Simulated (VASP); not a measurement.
# Ga2PN (P-4m2) in VASP: a series of runs, part 3 of 3

VASP 6.6.1. The steps go on from the part before.

## Step 5: Density of states, PBE

Input file POSCAR:

```
Ga2PN                                   
1.0
   -2.5235950908      2.5235950908      4.9511046579
    2.5235950908     -2.5235950908      4.9511046579
    2.5235950908      2.5235950908     -4.9511046579
  Ga              P               N             
     4     2     2
Direct
     0.5677214635242099    0.6250000000000000    0.4427214635242099
     0.1822785364757900    0.1250000000000000    0.5572785364757901
     0.8750000000000000    0.4322785364757901    0.0572785364757900
     0.3750000000000000    0.8177214635242099    0.9427214635242099
     0.0000000000000000    0.0000000000000000    0.0000000000000000
     0.7500000000000000    0.2500000000000000    0.5000000000000000
     0.5000000000000000    0.5000000000000000    0.0000000000000000
     0.2500000000000000    0.7500000000000000    0.5000000000000000
```

Input file INCAR.step1:

```
SYSTEM = Ga2PN
PREC = Accurate ; ENCUT = 520
EDIFF = 1E-7 ; ISMEAR = 0
SIGMA = 0.03 ; LREAL = .FALSE.
LASPH = .TRUE. ; NELM = 100
ALGO = Fast ; ISIF = 2
LWAVE = .FALSE. ; LCHARG = .TRUE.
GGA = PE ; KPAR = 4
```

Input file KPOINTS.step1:

```
regular mesh
0
G
  8 8 8
  0 0 0
```

Input file INCAR.step2:

```
SYSTEM = Ga2PN
PREC = Accurate ; ENCUT = 520
EDIFF = 1E-7 ; ISMEAR = -5
SIGMA = 0.03 ; LREAL = .FALSE.
LASPH = .TRUE. ; NELM = 100
ALGO = Fast ; ISIF = 2
LWAVE = .FALSE. ; LCHARG = .FALSE.
GGA = PE ; LORBIT = 11
KPAR = 4 ; NEDOS = 2001
ICHARG = 11
```

Input file KPOINTS.step2:

```
regular mesh
0
G
  12 12 12
  0 0 0
```

Potentials or basis: VASP PAW PBE potentials, release 64 (Ga_d, P, N).

Command:

```bash
$ cat potpaw_PBE.64/Ga_d/POTCAR potpaw_PBE.64/P/POTCAR potpaw_PBE.64/N/POTCAR > POTCAR
$ cp INCAR.step1 INCAR
$ cp KPOINTS.step1 KPOINTS
$ mpirun -np 4 vasp_std > vasp.out
$ cp INCAR.step2 INCAR
$ cp KPOINTS.step2 KPOINTS
$ mpirun -np 4 vasp_std > vasp.out
```

OUTCAR:

```text
SYSTEM = Ga2PN
   PREC = Accurate
   ENCUT = 520
   EDIFF = 1E-7
   ISMEAR = -5
   LREAL = .FALSE.
   LASPH = .TRUE.
   NELM = 100
   ISIF = 2
   GGA = PE
   LORBIT = 11
   ICHARG = 11

 ion  position               nearest neighbor table
   1  0.568  0.625  0.443-   7 2.02   8 2.02   5 2.35   6 2.35
   2  0.182  0.125  0.557-   7 2.02   8 2.02   6 2.35   5 2.35
   3  0.875  0.432  0.057-   7 2.02   8 2.02   5 2.35   6 2.35
   4  0.375  0.818  0.943-   7 2.02   8 2.02   6 2.35   5 2.35
   5  0.000  0.000  0.000-   2 2.35   3 2.35   4 2.35   1 2.35
   6  0.750  0.250  0.500-   3 2.35   1 2.35   2 2.35   4 2.35
   7  0.500  0.500  0.000-   1 2.02   2 2.02   3 2.02   4 2.02
   8  0.250  0.750  0.500-   1 2.02   2 2.02   3 2.02   4 2.02

  LATTYP: Found a body centered tetragonal cell.
 ALAT       =     5.0471901816
 C/A-ratio  =     1.9619251424

  Lattice vectors:

 A1 = (  -2.5235950908,   2.5235950908,   4.9511046579)
 A2 = (   2.5235950908,  -2.5235950908,   4.9511046579)
 A3 = (   2.5235950908,   2.5235950908,  -4.9511046579)

Analysis of symmetry for initial positions (statically):
=====================================================================
 Subroutine PRICEL returns:
 Original cell was already a primitive cell.

 Routine SETGRP: Setting up the symmetry group for a
 body centered tetragonal supercell.

 Subroutine GETGRP returns: Found  8 space group operations
 (whereof  4 operations were pure point group operations)
 out of a pool of 16 trial point group operations.

The static configuration has the point symmetry S_4 .
 The point group associated with its full space group is D_2d.

Analysis of symmetry for dynamics (positions and initial velocities):
=====================================================================
 Subroutine PRICEL returns:
 Original cell was already a primitive cell.

 Routine SETGRP: Setting up the symmetry group for a
 body centered tetragonal supercell.

 Subroutine GETGRP returns: Found  8 space group operations
 (whereof  4 operations were pure point group operations)
 out of a pool of 16 trial point group operations.

The dynamic configuration has the point symmetry S_4 .
 The point group associated with its full space group is D_2d.

 Subroutine INISYM returns: Found  8 space group operations
 (whereof  4 operations are pure point group operations),
 and found     1 'primitive' translations

----------------------------------------------------------------------------------------

                                     Primitive cell

  volume of cell :     126.1251

  direct lattice vectors                    reciprocal lattice vectors
    -2.523595091  2.523595091  4.951104658     0.000000000  0.198130041  0.100987564
     2.523595091 -2.523595091  4.951104658     0.198130041  0.000000000  0.100987564
     2.523595091  2.523595091 -4.951104658     0.198130041  0.198130041  0.000000000

  length of vectors
     6.103318908  6.103318908  6.103318908     0.222382557  0.222382557  0.280198192

  position of ions in fractional coordinates (direct lattice)
     0.567721464  0.625000000  0.442721464
     0.182278536  0.125000000  0.557278536
     0.875000000  0.432278536  0.057278536
     0.375000000  0.817721464  0.942721464
     0.000000000  0.000000000  0.000000000
     0.750000000  0.250000000  0.500000000
     0.500000000  0.500000000  0.000000000
     0.250000000  0.750000000  0.500000000

[... 72 lines left out ...]
   NGX,Y,Z   is equivalent  to a cutoff of  13.07, 13.07, 13.07 a.u.
   NGXF,Y,Z  is equivalent  to a cutoff of  26.15, 26.15, 26.15 a.u.
 SYSTEM =  Ga2PN
   PREC   = accura    normal or accurate (medium, high low for compatibility)
   ISTART =      0    job   : 0-new  1-cont  2-samecut
   ICHARG =     11    charge: 1-file 2-atom 10-const
   ISPIN  =      1    spin polarized calculation?
   LNONCOLLINEAR =      F non collinear calculations
   LSORBIT =      F    spin-orbit coupling
   LASPH  =      T    aspherical Exc in radial PAW
   ENCUT  =  520.0 eV  38.22 Ry    6.18 a.u.  11.35 11.35 11.35*2*pi/ulx,y,z
   NELM   =    100;   NELMIN=  2; NELMDL=  0     # of ELM steps
   EDIFF  = 0.1E-06   stopping-criterion for ELM
   LREAL  =      F    real-space projection
   EDIFFG = 0.1E-05   stopping-criterion for IOM
   NSW    =      0    number of steps for IOM
   IBRION =     -1    ionic relax: 0-MD 1-quasi-New 2-CG
   NFREE  =      0    steps in history (QN), initial steepest desc. (CG)
   ISIF   =      2    stress and relaxation
   ISYM   =      2    0-nonsym 1-usesym 2-fastsym
   POTIM  = 0.5000    time-step for ionic-motion
   TEBEG  =    0.0;   TEEND  =   0.0 temperature during run
   PSTRESS=    0.0 pullay stress
   NELECT =      72.0000    total number of electrons
   NUPDOWN=      -1.0000    fix difference up-down
   EMIN   =  10.00;   EMAX   =-10.00  energy-range for DOS
   EFERMI =   0.00;   METHOD = LEGACY
   ISMEAR =    -5;   SIGMA  =   0.03  broadening in eV -4-tet -1-fermi 0-gaus
   EFERMI_NEDOS =   21; number of points for ismear=-14 and -15
   IALGO  =     68    algorithm
   IMIX   =      4    mixing-type and parameters
     AMIX     =   0.40;   BMIX     =  1.00
     AMIX_MAG =   1.60;   BMIX_MAG =  1.00
  volume/ion in A,a.u.               =      15.77       106.39
  Fermi-wavevector in a.u.,A,eV,Ry     =   1.358059  2.566359 25.093541  1.844323
  Thomas-Fermi vector in A             =   2.484924
   LORBIT       =     11    0 simple, 1 ext, 2 COOP (PROOUT), +10 PAW based schemes
   GGA     = PE    functional components
   LHFCALC =     F    Hartree Fock is set to
   AEXX    =    0.0000 exact exchange contribution
   IVDW    =     0    specifies the selected vdW correction
   LEPSILON=     F    determine dielectric tensor
   LRPA    =     F    only Hartree local field effects (RPA)
 non-spin polarized calculation
 RMM-DIIS sequential band-by-band and
 Fermi weights with tetrahedron method with Bloechl corrections
  energy-cutoff  :      520.00
  volume of cell :      126.13
 maximum number of plane-waves:      3430
 NGX is ok and might be reduce to    48

 number of electron      72.0000004 magnetization

 Free energy of the ion-electron system (eV)
  ---------------------------------------------------
  ext. energy  EPLUGINS =         0.00000000
  ---------------------------------------------------
  free energy    TOTEN  =       -41.48248445 eV

  energy without entropy =      -41.48248445  energy(sigma->0) =      -41.48248445

 E-fermi :   4.9557     XC(G=0): -10.6101

 val. band max:        4.9543501968   @ k =   0.0000   0.0000   0.0000
 cond. band min:       6.0851838224   @ k =   0.0000   0.0000   0.0000
 fundamental gap:      1.1308336256
 Fermi energy:         4.9556648370

 k-point     1 :       0.0000    0.0000    0.0000
  band No.  band energies     occupation
      1     -10.6130      2.00000
      2     -10.2509      2.00000
      3      -9.3624      2.00000
      4      -9.2538      2.00000
      5      -9.2401      2.00000
      6      -9.2401      2.00000
[... 1093 lines left out ...]
     42      10.1234      0.00000
     43      10.4738      0.00000

 [... further k-points ...]
[... 5 lines left out ...]
  --------------------------------------------------------------------------------------
  -------------------------------------------------------------------------------------
  Total       -0.3810143     -0.3810143     -0.3634466      0.0000000     -0.0000000      0.0000000
  in kB       -4.8400558     -4.8400558     -4.6168927      0.0000000     -0.0000000      0.0000000
  external PRESSURE =      -4.7656681 kB  Pullay stress =       0.0000000 kB

 VOLUME and BASIS-vectors are now :
 -----------------------------------------------------------------------------
  energy-cutoff  :      520.00
  volume of cell :      126.13
      direct lattice vectors                 reciprocal lattice vectors
    -2.523595091  2.523595091  4.951104658     0.000000000  0.198130041  0.100987564
     2.523595091 -2.523595091  4.951104658     0.198130041  0.000000000  0.100987564
     2.523595091  2.523595091 -4.951104658     0.198130041  0.198130041  0.000000000

 POSITION                                       TOTAL-FORCE (eV/Angst)
 -----------------------------------------------------------------------------------
      1.26180      0.97270      3.71333        -0.000000     -0.000058     -0.000000
      1.26180      1.55089     -1.23778        -0.000000      0.000058      0.000000
     -0.97270      1.26180      6.18888         0.000058     -0.000000      0.000000
      3.49630      1.26180      1.23778        -0.000058      0.000000     -0.000000
      0.00000      0.00000      0.00000        -0.000000      0.000000     -0.000000
      0.00000      2.52360      2.47555        -0.000000     -0.000000     -0.000000
      0.00000      0.00000      4.95110        -0.000000      0.000000     -0.000000
      2.52360      0.00000      2.47555        -0.000000     -0.000000     -0.000000
 -----------------------------------------------------------------------------------
    total drift:                                0.000008      0.000008      0.000007

  FREE ENERGIE OF THE ION-ELECTRON SYSTEM (eV)
  ---------------------------------------------------
  free  energy   TOTEN  =       -41.4824844517 eV

  energy  without entropy=      -41.4824844517  energy(sigma->0) =      -41.48248445

 total charge

# of ion       s       p       d       tot
------------------------------------------
    1        0.824   0.813  10.071  11.708
    2        0.824   0.813  10.071  11.708
    3        0.824   0.813  10.071  11.708
    4        0.824   0.813  10.071  11.708
    5        1.023   1.550   0.000   2.573
    6        1.023   1.550   0.000   2.573
    7        1.238   2.417   0.000   3.655
    8        1.238   2.417   0.000   3.655
--------------------------------------------------
tot          7.818  11.185  40.284  59.288
```

Run time: 9.5 min. Hardware: 4 MPI ranks of AMD EPYC 9R14 (Zen 4), shared host; peak memory 0.79 GiB.

Results:

```yaml
Valence_electrons_inside_the_program's_atomic_spheres: Ga 11.71; P 2.57; N 3.65
```

States per cell in windows of 0.5 eV (zero at the valence-band top; states under -8 eV left out):
| from (eV) | total | N7_p | N8_p | P5_p | P6_p | Ga1_p | Ga2_p |
| --- | --- | --- | --- | --- | --- | --- | --- |
| -8.0 | 0.00 | 0.00 | 0.00 | 0.00 | 0.00 | 0.00 | 0.00 |
| -7.5 | 0.00 | 0.00 | 0.00 | 0.00 | 0.00 | 0.00 | 0.00 |
| -7.0 | 0.68 | 0.05 | 0.05 | 0.02 | 0.02 | 0.01 | 0.01 |
| -6.5 | 2.90 | 0.20 | 0.20 | 0.10 | 0.10 | 0.03 | 0.03 |
| -6.0 | 1.71 | 0.11 | 0.11 | 0.06 | 0.06 | 0.02 | 0.02 |
| -5.5 | 0.83 | 0.07 | 0.07 | 0.02 | 0.02 | 0.01 | 0.01 |
| -5.0 | 0.59 | 0.06 | 0.06 | 0.01 | 0.01 | 0.01 | 0.01 |
| -4.5 | 1.07 | 0.12 | 0.12 | 0.03 | 0.03 | 0.04 | 0.04 |
| -4.0 | 2.07 | 0.26 | 0.26 | 0.07 | 0.07 | 0.08 | 0.08 |
| -3.5 | 2.53 | 0.38 | 0.38 | 0.08 | 0.08 | 0.11 | 0.11 |
| -3.0 | 1.90 | 0.24 | 0.24 | 0.10 | 0.10 | 0.07 | 0.07 |
| -2.5 | 2.42 | 0.28 | 0.28 | 0.17 | 0.17 | 0.09 | 0.09 |
| -2.0 | 2.33 | 0.20 | 0.20 | 0.23 | 0.23 | 0.09 | 0.09 |
| -1.5 | 1.89 | 0.15 | 0.15 | 0.21 | 0.21 | 0.07 | 0.07 |
| -1.0 | 1.81 | 0.13 | 0.13 | 0.23 | 0.23 | 0.06 | 0.06 |
| -0.5 | 1.38 | 0.10 | 0.10 | 0.18 | 0.18 | 0.04 | 0.04 |
| 0.0 | 0.00 | 0.00 | 0.00 | 0.00 | 0.00 | 0.00 | 0.00 |
| 0.5 | 0.00 | 0.00 | 0.00 | 0.00 | 0.00 | 0.00 | 0.00 |
| 1.0 | 0.00 | 0.00 | 0.00 | 0.00 | 0.00 | 0.00 | 0.00 |
| 1.5 | 0.03 | 0.00 | 0.00 | 0.00 | 0.00 | 0.00 | 0.00 |
| 2.0 | 0.96 | 0.02 | 0.02 | 0.03 | 0.03 | 0.03 | 0.03 |
| 2.5 | 1.74 | 0.05 | 0.05 | 0.06 | 0.06 | 0.05 | 0.05 |
| 3.0 | 1.41 | 0.06 | 0.06 | 0.04 | 0.04 | 0.04 | 0.04 |
| 3.5 | 1.49 | 0.08 | 0.08 | 0.03 | 0.03 | 0.04 | 0.04 |
| 4.0 | 2.51 | 0.14 | 0.14 | 0.06 | 0.06 | 0.06 | 0.06 |
| 4.5 | 2.06 | 0.13 | 0.13 | 0.06 | 0.06 | 0.05 | 0.05 |
| 5.0 | 1.67 | 0.09 | 0.09 | 0.06 | 0.06 | 0.06 | 0.06 |
| 5.5 | 1.77 | 0.08 | 0.08 | 0.07 | 0.07 | 0.08 | 0.08 |
| 6.0 | 0.31 | 0.01 | 0.01 | 0.01 | 0.01 | 0.02 | 0.02 |
| 6.5 | 0.00 | 0.00 | 0.00 | 0.00 | 0.00 | 0.00 | 0.00 |

## Step 6: Density of states, PBE

Input file POSCAR:

```
Ga2PN                                   
1.0
    3.5847645076      0.0000000000      0.0000000000
    0.0000000000      3.5847645076      0.0000000000
   -0.0000000000      0.0000000000      9.8726785013
  Ga              P               N             
     4     2     2
Direct
     1.0000000000000000    0.0000000000000000    0.2958151970887496
     1.0000000000000000    0.0000000000000000    0.7041848029112504
     0.5000000000000000    0.5000000000000000    0.5000000000000000
     0.5000000000000000    0.5000000000000000    0.0000000000000000
     0.0000000000000000    0.5000000000000000    0.8526100395459126
     0.5000000000000000    0.0000000000000000    0.1473899604540874
     0.0000000000000000    0.5000000000000000    0.4009477926705028
     0.5000000000000000    0.0000000000000000    0.5990522073294973
```

Edit INCAR.step1 of step 5 so:

```diff
@@ -3,3 +3,3 @@
 EDIFF = 1E-7 ; ISMEAR = 0
-SIGMA = 0.03 ; LREAL = .FALSE.
+SIGMA = 0.1 ; LREAL = .FALSE.
 LASPH = .TRUE. ; NELM = 100
```

Input file KPOINTS.step1:

```
regular mesh
0
G
  8 8 4
  0 0 0
```

Edit INCAR.step2 of step 5 so:

```diff
@@ -3,3 +3,3 @@
 EDIFF = 1E-7 ; ISMEAR = -5
-SIGMA = 0.03 ; LREAL = .FALSE.
+SIGMA = 0.1 ; LREAL = .FALSE.
 LASPH = .TRUE. ; NELM = 100
```

Input file KPOINTS.step2:

```
regular mesh
0
G
  12 12 6
  0 0 0
```

Potentials or basis: VASP PAW PBE potentials, release 64 (Ga_d, P, N).

Command:

```bash
$ cat potpaw_PBE.64/Ga_d/POTCAR potpaw_PBE.64/P/POTCAR potpaw_PBE.64/N/POTCAR > POTCAR
$ cp INCAR.step1 INCAR
$ cp KPOINTS.step1 KPOINTS
$ mpirun -np 4 vasp_std > vasp.out
$ cp INCAR.step2 INCAR
$ cp KPOINTS.step2 KPOINTS
$ mpirun -np 4 vasp_std > vasp.out
```

Wall time 3.1 min (4 MPI ranks of AMD EPYC 9R14 (Zen 4), shared host); peak memory 0.55 GiB.

Results (log left out):

- Valence electrons inside the program's atomic spheres: Ga 11.69, 11.62, 11.81; P 2.59; N 3.63

Levels at points of the mesh, in eV from the valence-band top:
```csv
k point,band 33,band 34,band 35,band 36,band 37,band 38,band 39,band 40
"(0.00, 0.00, 0.00)",-1.40,-0.68,0.00,0.00,0.42,1.91,2.63,3.22
"(0.50, 0.00, 0.00)",-1.54,-1.49,-0.39,-0.36,1.49,1.72,4.01,4.37
"(0.50, 0.50, 0.00)",-2.99,-2.90,-2.90,-2.90,1.74,1.74,2.48,2.57
"(0.00, 0.00, 0.50)",-1.19,-1.19,-0.13,-0.13,1.76,1.77,2.61,2.99
"(0.50, 0.00, 0.50)",-2.28,-2.19,-0.39,-0.37,1.96,2.31,3.21,3.72
"(0.50, 0.50, 0.50)",-3.40,-3.29,-3.21,-3.21,2.56,2.56,2.77,2.81
```

States per cell in windows of 1 eV (zero at the valence-band top; states under -8 eV left out):
| from (eV) | total | N7_p | N8_p | P5_p | P6_p | Ga4_p | Ga1_p |
| --- | --- | --- | --- | --- | --- | --- | --- |
| -8.0 | 0.39 | 0.03 | 0.03 | 0.01 | 0.01 | 0.00 | 0.01 |
| -7.0 | 4.27 | 0.27 | 0.27 | 0.16 | 0.16 | 0.04 | 0.05 |
| -6.0 | 1.85 | 0.13 | 0.13 | 0.07 | 0.07 | 0.04 | 0.03 |
| -5.0 | 2.76 | 0.30 | 0.30 | 0.11 | 0.11 | 0.07 | 0.09 |
| -4.0 | 3.95 | 0.47 | 0.47 | 0.20 | 0.20 | 0.15 | 0.15 |
| -3.0 | 5.45 | 0.68 | 0.68 | 0.37 | 0.37 | 0.25 | 0.22 |
| -2.0 | 3.80 | 0.40 | 0.40 | 0.38 | 0.38 | 0.22 | 0.12 |
| -1.0 | 1.48 | 0.06 | 0.06 | 0.24 | 0.24 | 0.07 | 0.06 |
| 0.0 | 0.01 | 0.00 | 0.00 | 0.00 | 0.00 | 0.00 | 0.00 |
| 1.0 | 0.91 | 0.04 | 0.04 | 0.02 | 0.02 | 0.02 | 0.03 |
| 2.0 | 3.28 | 0.14 | 0.14 | 0.07 | 0.07 | 0.09 | 0.09 |
| 3.0 | 3.45 | 0.16 | 0.16 | 0.09 | 0.09 | 0.12 | 0.10 |
| 4.0 | 3.83 | 0.17 | 0.17 | 0.14 | 0.14 | 0.17 | 0.15 |
| 5.0 | 2.51 | 0.12 | 0.12 | 0.10 | 0.10 | 0.16 | 0.10 |
| 6.0 | 0.00 | 0.00 | 0.00 | 0.00 | 0.00 | 0.00 | 0.00 |
